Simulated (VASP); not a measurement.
Computed with PBEsol GGA, VASP's PBE PAW potentials (set 64) (plane waves; VASP 6.6.1).

A VASP calculation is set up with these files.

**INCAR**
```
SYSTEM = MgS
PREC = Accurate
ENCUT = 520
EDIFF = 1E-7
NELM = 100
ALGO = Normal
LREAL = .FALSE.
LASPH = .TRUE.
ISMEAR = 0
SIGMA = 0.05
GGA = PS
LWAVE = .FALSE.
LCHARG = .FALSE.
ISIF = 2
```

POSCAR:
```
MgS
1
    0.0000000000     2.6145066599     2.6145066599
    2.6145066599     0.0000000000     2.6145066599
    2.6145066599     2.6145066599     0.0000000000
Mg S
1 1
Direct
  0.0000000000   0.0000000000   0.0000000000
  0.5000000000   0.5000000000   0.5000000000
```

File KPOINTS:
```
kpoints
0
G
9 9 9
```

POTCAR, in this order: Mg S (PBE.64 set). Program: vasp_std.

The resulting files:

**OSZICAR**
```
       N       E                     dE             d eps       ncg     rms          rms(c)
DAV:   1     0.229036054773E+02    0.22904E+02   -0.37004E+03   568   0.814E+02
DAV:   2    -0.846307764811E+01   -0.31367E+02   -0.30503E+02   784   0.105E+02
DAV:   3    -0.944029661818E+01   -0.97722E+00   -0.97722E+00   672   0.261E+01
DAV:   4    -0.944387947397E+01   -0.35829E-02   -0.35829E-02   928   0.182E+00
DAV:   5    -0.944388230302E+01   -0.28291E-05   -0.28291E-05   728   0.471E-02    0.404E+00
DAV:   6    -0.911285310546E+01    0.33103E+00   -0.84973E-01   576   0.446E+00    0.304E+00
DAV:   7    -0.907114636212E+01    0.41707E-01   -0.20047E-01   720   0.230E+00    0.193E+00
DAV:   8    -0.906829295786E+01    0.28534E-02   -0.94671E-03   664   0.781E-01    0.692E-01
DAV:   9    -0.906815674034E+01    0.13622E-03   -0.42062E-04   704   0.158E-01    0.248E-01
DAV:  10    -0.906815914310E+01   -0.24028E-05   -0.53709E-05   760   0.447E-02    0.536E-02
DAV:  11    -0.906816089485E+01   -0.17517E-05   -0.10120E-06   760   0.863E-03    0.146E-02
DAV:  12    -0.906816071605E+01    0.17880E-06   -0.65734E-08   496   0.152E-03    0.483E-03
DAV:  13    -0.906816064178E+01    0.74266E-07   -0.31050E-08   344   0.101E-03
   1 F= -.90681606E+01 E0= -.90681606E+01  d E =-.332800E-12
```

File OUTCAR:
```
------------------------ aborting loop because EDIFF is reached ----------------------------------------
  FORCE on cell =-STRESS in cart. coord.  units (eV):
  Direction    XX          YY          ZZ          XY          YZ          ZX
  --------------------------------------------------------------------------------------
  Total       -0.4911961     -0.4911961     -0.4911961      0.0000000      0.0000000     -0.0000000
  in kB      -22.0174108    -22.0174108    -22.0174108      0.0000000      0.0000000     -0.0000000
  external PRESSURE =     -22.0174108 kB  Pullay stress =       0.0000000 kB
  volume of cell :       35.74
      direct lattice vectors                 reciprocal lattice vectors
     0.000000000  2.614506660  2.614506660    -0.191240668  0.191240668  0.191240668
     2.614506660  0.000000000  2.614506660     0.191240668 -0.191240668  0.191240668
     2.614506660  2.614506660  0.000000000     0.191240668  0.191240668 -0.191240668
 POSITION                                       TOTAL-FORCE (eV/Angst)
 -----------------------------------------------------------------------------------
      0.00000      0.00000      0.00000         0.000000      0.000000     -0.000000
      2.61451      2.61451      2.61451        -0.000000     -0.000000      0.000000
 -----------------------------------------------------------------------------------
    total drift:                                0.000000      0.000000      0.000000
  FREE ENERGIE OF THE ION-ELECTRON SYSTEM (eV)
  ---------------------------------------------------
  free  energy   TOTEN  =        -9.0681606418 eV

  energy  without entropy=       -9.0681606418  energy(sigma->0) =       -9.06816064
```
(Selected blocks of OUTCAR.)

### OUTCAR
```
 val. band max:        3.5439784187   @ k =   0.0000   0.0000   0.0000

 cond. band min:       6.3467302690   @ k =   0.4444   0.4444   0.0000


 Fermi energy:         3.7657330782

 k-point     1 :       0.0000    0.0000    0.0000
  band No.  band energies     occupation
      1      -9.0552      2.00000
      2       3.5440      2.00000
      3       3.5440      2.00000
      4       3.5440      2.00000
      5       7.0230      0.00000
      6      11.4070      0.00000
      7      11.4070      0.00000
      8      11.4070      0.00000

 k-point     2 :       0.1111    0.0000    0.0000
  band No.  band energies     occupation
      1      -8.9368      2.00000
      2       2.6669      2.00000
      3       3.4637      2.00000
      4       3.4637      2.00000
      5       7.7189      0.00000
      6      11.0977      0.00000
      7      11.6195      0.00000
      8      11.6195      0.00000

 k-point     3 :       0.2222    0.0000    0.0000
  band No.  band energies     occupation
      1      -8.6085      2.00000
      2       1.1137      2.00000
      3       3.2772      2.00000
      4       3.2772      2.00000
      5       8.3215      0.00000
      6      11.3927      0.00000
      7      11.4342      0.00000
      8      11.4342      0.00000

 k-point     4 :       0.3333    0.0000    0.0000
  band No.  band energies     occupation
      1      -8.1673      2.00000
      2      -0.2929      2.00000
      3       3.0888      2.00000
      4       3.0888      2.00000
      5       8.1537      0.00000
      6      10.7851      0.00000
      7      10.7851      0.00000
      8      12.6892      0.00000

 k-point     5 :       0.4444    0.0000    0.0000
  band No.  band energies     occupation
      1      -7.8201      2.00000
      2      -1.1537      2.00000
      3       2.9766      2.00000
      4       2.9766      2.00000
      5       7.9518      0.00000
      6      10.4022      0.00000
      7      10.4022      0.00000
...
```

The compound is MgS in the rock salt structure. This cell is one point of a volume scan, at 1.03 of the reference volume.
